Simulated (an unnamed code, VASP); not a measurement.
**BiCl: VASP beside the unnamed code**

POSCAR

```
BiCl
1.0
    0.0000000000      3.0945600000      3.0945600000
    3.0945600000      0.0000000000      3.0945600000
    3.0945600000      3.0945600000      0.0000000000
Bi Cl
1 1
Direct
    0.0000000000      0.0000000000      0.0000000000
    0.5000000000      0.5000000000      0.5000000000
```

INCAR.step1

```
SYSTEM = BiCl
PREC = Accurate ; ENCUT = 600
ISMEAR = -5 ; SIGMA = 0.1
LREAL = .FALSE. ; LASPH = .TRUE.
NELM = 60 ; GGA = PE
ALGO = Normal ; EDIFF = 1E-4
LWAVE = .TRUE. ; LCHARG = .FALSE.
```

Contents of INCAR.step2:

```
SYSTEM = BiCl
PREC = Accurate ; ENCUT = 600
EDIFF = 1E-6 ; ISMEAR = -5
SIGMA = 0.1 ; LREAL = .FALSE.
LASPH = .TRUE. ; NELM = 60
ALGO = Normal ; ISIF = 3
LWAVE = .FALSE. ; LCHARG = .FALSE.
METAGGA = R2SCAN ; LMIXTAU = .TRUE.
IBRION = 2 ; NSW = 60
EDIFFG = -0.01 ; ISTART = 1
```

The input KPOINTS:

```
regular mesh
0
G
  5 5 5
  0 0 0
```

Input for the unnamed code:

```yaml
crystal:
  lattice:
    - [0.0, 3.09456, 3.09456]
    - [3.09456, 0.0, 3.09456]
    - [3.09456, 3.09456, 0.0]
  atoms:
    - { symbol: Bi, position: [0.0, 0.0, 0.0] }
    - { symbol: Cl, position: [0.5, 0.5, 0.5] }
  symmetry: { tolerance: 0.0003 }
kpoints:
  mp_grid: { grid: [5, 5, 5], shift: [0, 0, 0] }
magnetization:
  spin_polarized: false
scf:
  occupations: { method: tetrahedron }
hamiltonian:
  pseudopotentials: { kind: paw }
  xc: r2scan
basis:
  ecutwfc: 500
output:
  forces: true
  stress: true
  eigenvalues: true
relax:
  max_steps: 40
  cell: {}
```

The cell was built by a generator and needn't be a form met in nature.

Alike in both runs: task relaxation of cell and atoms; functional r2SCAN; k mesh 5 × 5 × 5; occupations tetrahedron; no spin polarisation.

```csv
,VASP,unnamed code
version,VASP 6.6.1,unnamed code
potentials or method,"VASP PAW PBE potentials, release 64 (Bi_d, Cl)",PAW plane waves
plane-wave cutoff (eV),600,500
valence electrons in the cell,22,22
```

|  | VASP | unnamed code | unnamed code less VASP |
| --- | --- | --- | --- |
| gap on the k mesh at the Fermi level, each at its own relaxed structure (eV) | none | none | - |
| relaxed volume (Å³/atom) | 30.42 | 30.41 | -0.003 |
| relaxed cell length with the largest relative difference (Å) | 4.415 | 4.414 | -0.0002 |

A gap of «none» marks a metal or a gap that the smearing closes. The unnamed code warned: «band_table_not_solved_further».

Caveats: the PAW data sets were made with another functional, which shifts forces and pressure a little (VASP); spin-orbit coupling is left out, which moves the levels of the heavy elements; tetrahedron occupations give inexact forces and stress in metals.
